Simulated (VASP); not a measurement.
Input:

```xyz
3
Lattice="1.8125 -3.1393 0.0000 1.8125 3.1393 0.0000 0.0000 0.0000 5.1118" Properties=species:S:1:pos:R:3 pbc="T T T"
Sn     3.6249     0.0000     5.1118
Se     1.8125     1.0464     1.5817
Se     1.8125    -1.0464     3.5301
```

Level of theory: LDA (Ceperley-Alder, Perdew-Zunger), VASP's LDA PAW potentials (set 64) (plane waves; VASP 6.6.1). Numerical set-up: 500 eV cut-off, 10×10×6 Γ-centred mesh, first-order Methfessel-Paxton smearing of 0.10 eV, potentials Sn_d Se.

The ions, cell shape and volume at an external pressure of 20.0 GPa are relaxed. Which structure does the run end with?

```xyz
3
Lattice="1.8112 -3.1371 0.0000 1.8112 3.1371 0.0000 0.0000 0.0000 5.1099" Properties=species:S:1:pos:R:3 pbc="T T T"
Sn     0.0000     0.0000     0.0000
Se     1.8112     1.0457     1.5807
Se     1.8112    -1.0457     3.5292
```
Space group P-3m1 (164), at a tolerance of 0.03 Å.

The starting cell was already close to equilibrium at this pressure (19.7 GPa at the first step), so the structure hardly changes. Shifts this small are within what resetting the plane-wave basis for a new cell can cause.

The compound is SnSe2 in the 1T layered structure. This run relaxes it under an external pressure of 20 GPa. Symmetry was kept, so distortions that lower it aren't found.
